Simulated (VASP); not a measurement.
# V3RuN (Pm-3m) in VASP: notebook, part 2 of 2

VASP 6.6.1.

### Step 3. Single point, PBE

This run uses another cell than the first one, of 11.96 Å³/atom, 1.016 times its volume.

Contents of INCAR:

```
PREC     = Accurate       # precision mode
ENCUT    = 520            # plane-wave cutoff, eV
EDIFF    = 1E-6           # SCF threshold, eV
ISMEAR   = -1             # smearing method
SIGMA    = 0.001          # smearing width, eV
LREAL    = False          # projectors in reciprocal space
LASPH    = True           # aspherical terms in the spheres
NELM     = 100            # most SCF steps
ALGO     = Normal         # electronic algorithm
ISIF     = 2              # what is computed and relaxed
LWAVE    = False          # write WAVECAR
LCHARG   = False          # write CHGCAR
GGA      = PE             # functional
NBANDS   = 37             # bands
```

Contents of KPOINTS:

```
regular mesh
0
Gamma
  5 5 5
```

Contents of POSCAR:

```
V3RuN
1.0
    3.9102452014      0.0000000000      0.0000000000
    0.0000000000      3.9102452014      0.0000000000
    0.0000000000      0.0000000000      3.9102452014
Ru V N
1 3 1
Direct
    0.0000000000      0.0000000000      0.0000000000
    0.0000000000      0.5000000000      0.5000000000
    0.5000000000      0.0000000000      0.5000000000
    0.5000000000      0.5000000000      0.0000000000
    0.5000000000      0.5000000000      0.5000000000
```

Potentials or basis: VASP PAW PBE potentials, release 64 (Ru_pv, V_sv, N).

Command:

```sh
$ cat potpaw_PBE.64/Ru_pv/POTCAR potpaw_PBE.64/V_sv/POTCAR potpaw_PBE.64/N/POTCAR > POTCAR
$ mpirun -np 1 vasp_std > vasp.out
```

It took 15 s on 1 thread of Intel Xeon 6975P-C (Granite Rapids), shared host; peak memory 0.17 GiB.

Results (log left out):

| Property | Result |
| --- | --- |
| Free energy | -47.3835 eV |
| Pressure | 0.6 GPa |
| Band gap on the k mesh | none (metal or under the smearing width) |

Levels at points of the mesh, in eV from the Fermi level:
```
           k point  band 26  band 27  band 28  band 29  band 30  band 31
(0.00, 0.00, 0.00)    -0.66    -0.66    -0.66     1.03     1.03     2.05
```

Caveat: the run has no spin polarisation. With open d or f shells a metallic result of PBE can be an artefact of self-interaction; +U or a hybrid may open a gap.

### Step 4. Relaxation of cell and atoms, PBE

Contents of INCAR:

```
SYSTEM = V3RuN
PREC = Accurate ; ENCUT = 600
EDIFF = 1E-6 ; ISMEAR = -1
SIGMA = 0.001 ; LREAL = .FALSE.
LASPH = .TRUE. ; NELM = 100
ALGO = Normal ; ISIF = 3
LWAVE = .FALSE. ; LCHARG = .FALSE.
GGA = PE ; IBRION = 2
NSW = 60 ; EDIFFG = -0.01
```

Contents of KPOINTS:

```
regular mesh
0
G
  5 5 5
  0 0 0
```

POSCAR: that of step 3 with these lines changed.

```diff
@@ -2,5 +2,5 @@
 1.0
-    3.9102452014      0.0000000000      0.0000000000
-    0.0000000000      3.9102452014      0.0000000000
-    0.0000000000      0.0000000000      3.9102452014
+    3.8899709900      0.0000000000      0.0000000000
+    0.0000000000      3.8899709900      0.0000000000
+    0.0000000000      0.0000000000      3.8899709900
 Ru V N
```

Potentials or basis: VASP PAW PBE potentials, release 64 (Ru_pv, V_sv, N).

Command:

```sh
$ cat potpaw_PBE.64/Ru_pv/POTCAR potpaw_PBE.64/V_sv/POTCAR potpaw_PBE.64/N/POTCAR > POTCAR
$ mpirun -np 1 vasp_std > vasp.out
```

OUTCAR:

```text
SYSTEM = V3RuN
   PREC = Accurate
   ENCUT = 600
   EDIFF = 1E-6
   ISMEAR = -1
   LREAL = .FALSE.
   LASPH = .TRUE.
   NELM = 100
   ISIF = 3
   GGA = PE
   IBRION = 2
   NSW = 60
   EDIFFG = -0.01

 ion  position               nearest neighbor table
   1  0.000  0.000  0.000-   2 2.75   3 2.75   4 2.75   2 2.75   3 2.75   2 2.75   4 2.75   2 2.75
                             3 2.75   4 2.75   3 2.75   4 2.75
   2  0.000  0.500  0.500-   5 1.94   5 1.94   4 2.75   1 2.75   1 2.75   4 2.75   1 2.75   3 2.75
                             1 2.75   3 2.75   4 2.75   3 2.75   4 2.75   3 2.75
   3  0.500  0.000  0.500-   5 1.94   5 1.94   4 2.75   1 2.75   1 2.75   4 2.75   2 2.75   4 2.75
                             2 2.75   4 2.75   1 2.75   2 2.75   1 2.75   2 2.75
   4  0.500  0.500  0.000-   5 1.94   5 1.94   3 2.75   1 2.75   2 2.75   3 2.75   2 2.75   1 2.75
                             3 2.75   3 2.75   1 2.75   2 2.75   2 2.75   1 2.75
   5  0.500  0.500  0.500-   2 1.94   3 1.94   4 1.94   4 1.94   3 1.94   2 1.94

  LATTYP: Found a simple cubic cell.
 ALAT       =     3.8899709900

  Lattice vectors:

 A1 = (   3.8899709900,   0.0000000000,   0.0000000000)
 A2 = (   0.0000000000,   3.8899709900,   0.0000000000)
 A3 = (   0.0000000000,   0.0000000000,   3.8899709900)

Analysis of symmetry for initial positions (statically):
=====================================================================
[... 159 lines left out ...]
  ---------------------------------------------------
  ext. energy  EPLUGINS =         0.00000000
  ---------------------------------------------------
  free energy    TOTEN  =       -47.36993862 eV

  energy without entropy =      -47.36985394  energy(sigma->0) =      -47.36989628

------------------------ aborting loop because EDIFF is reached ----------------------------------------

  FORCE on cell =-STRESS in cart. coord.  units (eV):
  Direction    XX          YY          ZZ          XY          YZ          ZX
  --------------------------------------------------------------------------------------
  -------------------------------------------------------------------------------------
  Total        1.6794163      1.6794163      1.6794163      0.0000000     -0.0000000     -0.0000000
  in kB       45.7119618     45.7119618     45.7119618      0.0000000     -0.0000000     -0.0000000
  external PRESSURE =      45.7119618 kB  Pullay stress =       0.0000000 kB
[... 65 lines left out ...]
--------------------------------------- Ionic step        3  -------------------------------------------

 number of electron      58.0000033 magnetization

 Free energy of the ion-electron system (eV)
  ---------------------------------------------------
  ext. energy  EPLUGINS =         0.00000000
  ---------------------------------------------------
  free energy    TOTEN  =       -47.38462682 eV

  energy without entropy =      -47.38454214  energy(sigma->0) =      -47.38458448

 E-fermi :  10.4236     XC(G=0): -13.1904

 val. band max:       10.4231082657   @ k =   0.4000   0.4000   0.4000
 cond. band min:      10.4432421970   @ k =   0.4000   0.0000   0.0000
 fundamental gap:      0.0201339313
 Fermi energy:        10.4236190913

 k-point     1 :       0.0000    0.0000    0.0000
  band No.  band energies     occupation
      1     -53.9179      2.00000
      2     -53.7868      2.00000
      3     -53.7868      2.00000
      4     -31.7219      2.00000
      5     -31.7219      2.00000
      6     -31.7219      2.00000
[... 391 lines left out ...]
  FREE ENERGIE OF THE ION-ELECTRON SYSTEM (eV)
  ---------------------------------------------------
  free  energy   TOTEN  =       -47.3846268177 eV

  energy  without entropy=      -47.3845421376  energy(sigma->0) =      -47.38458448

 reached required accuracy - stopping structural energy minimisation
```

Run time: 32 s. Hardware: 1 thread of Intel Xeon 6975P-C (Granite Rapids), shared host; peak memory 0.19 GiB.

What came out:

```yaml
Free_energy: -47.3846 eV
Relaxed_volume: 11.98 Å³/atom
Relaxed_cell: a = 3.913 Å, b = 3.913 Å, c = 3.913 Å, α = 90.00°, β = 90.00°, γ = 90.00°
Space_group_after_relaxing_to_0.05_Å: Pm-3m (No. 221)
Energy_gained_by_relaxing: 2.9 meV/atom
Ionic_steps: 3
Pressure_after_relaxing: 0.0 GPa
Band_gap_on_the_k_mesh: none (metal or under the smearing width)
```

The path:
```csv
step,energy change (eV),largest force (eV/Å),pressure (GPa),volume (Å³)
1,0.0000,0.0000,4.57,58.86
2,0.0279,0.0000,-7.12,61.77
3,-0.0147,0.0000,-0.03,59.92
```

Final structure:
```
Ru V N
1.0
     3.91308    0.00000    0.00000
     0.00000    3.91308    0.00000
     0.00000    0.00000    3.91308
Ru V N
1 3 1
Cartesian
  0.0000 0.0000 0.0000
  0.0000 1.9565 1.9565
  1.9565 0.0000 1.9565
  1.9565 1.9565 0.0000
  1.9565 1.9565 1.9565
```

Levels at points of the mesh, in eV from the Fermi level:
| k point | band 25 | band 26 | band 27 | band 28 | band 29 | band 30 | band 31 | band 32 |
| --- | --- | --- | --- | --- | --- | --- | --- | --- |
| (0.00, 0.00, 0.00) | -3.42 | -0.65 | -0.65 | -0.65 | 1.03 | 1.03 | 2.04 | 2.04 |

Caveat: the run has no spin polarisation.

### Step 5. Single point, PBE, non-collinear spin, zero start, spin-orbit coupling

This run uses another cell than the first one, of 11.99 Å³/atom, 1.018 times its volume.

Contents of INCAR:

```
PREC = Accurate ; ENCUT = 520
EDIFF = 1E-6 ; ISMEAR = -1
SIGMA = 0.1 ; LREAL = F
LASPH = T ; NELM = 150
ALGO = Fast ; ISIF = 2
LWAVE = F ; LCHARG = F
MAGMOM = 0 0 0 0 0 0 0 0 0 0 0 0 0 0 0 ; LORBIT = 11
LSORBIT = T ; GGA_COMPAT = F
LORBMOM = T ; LMAXMIX = 4
GGA = PE ; NBANDS = 73
```

Contents of KPOINTS:

```
Automatic mesh
0
Gamma
  5 5 5
  0.5 0.5 0.5
```

POSCAR: that of step 4 with these lines changed.

```diff
@@ -2,5 +2,5 @@
 1.0
-    3.8899709900      0.0000000000      0.0000000000
-    0.0000000000      3.8899709900      0.0000000000
-    0.0000000000      0.0000000000      3.8899709900
+    3.9134657533      0.0000000000      0.0000000000
+    0.0000000000      3.9134657533      0.0000000000
+    0.0000000000      0.0000000000      3.9134657533
 Ru V N
```

Command:

```sh
$ cat potpaw_PBE.64/Ru_pv/POTCAR potpaw_PBE.64/V_sv/POTCAR potpaw_PBE.64/N/POTCAR > POTCAR
$ mpirun -np 1 vasp_ncl > vasp.out
```

Run time: 77 s. Hardware: 1 thread of Intel Xeon 6975P-C (Granite Rapids), shared host; peak memory 0.32 GiB.

It converged, with:

| Quantity | Value |
| --- | --- |
| Free energy | -47.6326 eV |
| Pressure | 0.6 GPa |
| Net moment | 0.00 μB per cell |
| Valence electrons inside the program's atomic spheres | Ru 12.60; V 11.65; N 3.84 |

Moments on the atoms (μB; x, y, z):
```
Ru  0.00 0.00 0.00
V   0.00 0.00 0.00
V   0.00 0.00 0.00
V   0.00 0.00 0.00
N   0.00 0.00 0.00
```

### Step 6. Summary

```csv
task,spin,cell,k mesh,cutoff (eV),smearing,gap on the mesh (eV),pressure (GPa),relaxed volume (Å³/atom)
relaxation of cell and atoms,off,relaxed,5 × 5 × 5,600,fermi-dirac 0.1 eV,none,0.0,12.01
single point,off,"Pm-3m, 11.96 Å³/atom",5 × 5 × 5,520,fermi-dirac 0.001 eV,none,0.6,-
relaxation of cell and atoms,off,relaxed,5 × 5 × 5,600,fermi-dirac 0.001 eV,none,0.0,11.98
single point,"non-collinear, zero start, SOC","Pm-3m, 11.99 Å³/atom","5 × 5 × 5, shifted",520,fermi-dirac 0.1 eV,-,0.6,-
```

Alike in all rows: level PBE; potentials or basis VASP PAW PBE potentials, release 64 (Ru_pv, V_sv, N).

Total energies depend on the potentials used, so only differences within one code and one set of settings carry meaning.
